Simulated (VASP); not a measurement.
Computed with PBEsol GGA, VASP's PBE PAW potentials (set 64) (plane waves; VASP 6.6.1).

The input files of a VASP run:

### POSCAR
```
C
1
    2.4612310041    -0.0000000000    -0.0000000000
   -1.2306155021     2.1314889780    -0.0000000000
    0.0000000000    -0.0000000000     7.0418744213
C
4
Direct
  0.0000000000   0.0000000000   0.2500000000
  0.0000000000   0.0000000000   0.7500000000
  0.3333330000   0.6666670000   0.2500000000
  0.6666670000   0.3333330000   0.7500000000
```

### KPOINTS
```
Automatic mesh
0
Gamma
13 13 4
0 0 0
```

INCAR:
```
! general
SYSTEM = C
PREC   = Accurate
ENCUT  = 520   ! plane-wave cut-off (eV)
LREAL  = F   ! projection in real space or not
LASPH  = T

! electronic loop
EDIFF  = 1E-6
NELM   = 100   ! most electronic steps
ALGO   = Normal

! smearing
ISMEAR = 1   ! Methfessel-Paxton
SIGMA  = 0.1

! functional
GGA    = PS   ! PBEsol

! ions
IBRION = 2
NSW    = 60   ! most ionic steps
ISIF   = 3   ! ions, shape and volume
EDIFFG = -0.02   ! ionic stop

! output
LWAVE  = F
LCHARG = F
```

POTCAR, in this order: C (PBE.64 set). Program: vasp_std.

Without a dispersion term in the relaxation, distances and binding between the weakly bound layers, chains or molecules are unreliable, and so is what depends on them.

Question: What does the run give for the energy per atom (σ→0)?

Answer: 
| Property | Result |
|---|---|
| energy per atom (σ→0) | -9.646 eV/atom |

### OSZICAR
```
...
DAV:   4    -0.385823083185E+02    0.28683E-06   -0.92839E-06  1784   0.228E-02
   2 F= -.38582308E+02 E0= -.38582353E+02  d E =-.313305E-04
       N       E                     dE             d eps       ncg     rms          rms(c)
DAV:   1    -0.385823612386E+02   -0.52633E-04   -0.15021E-03  1556   0.336E-01    0.229E-02
DAV:   2    -0.385823386775E+02    0.22561E-04   -0.32160E-05  1848   0.442E-02    0.137E-02
DAV:   3    -0.385823276660E+02    0.11011E-04   -0.32347E-05  1848   0.396E-02    0.338E-03
DAV:   4    -0.385823277041E+02   -0.38108E-07   -0.13540E-06  1344   0.882E-03
   3 F= -.38582328E+02 E0= -.38582372E+02  d E =-.507162E-04
```

The structure comes from a measured C entry (P6_3/mmc) of the Crystallography Open Database, whose conditions weren't checked. This run relaxes it, but stops with a stress of about 0.3 GPa left along c, so the soft spacing between the graphite layers isn't converged. Symmetry was kept, so distortions that lower it aren't found. The start is the result of an earlier pass.
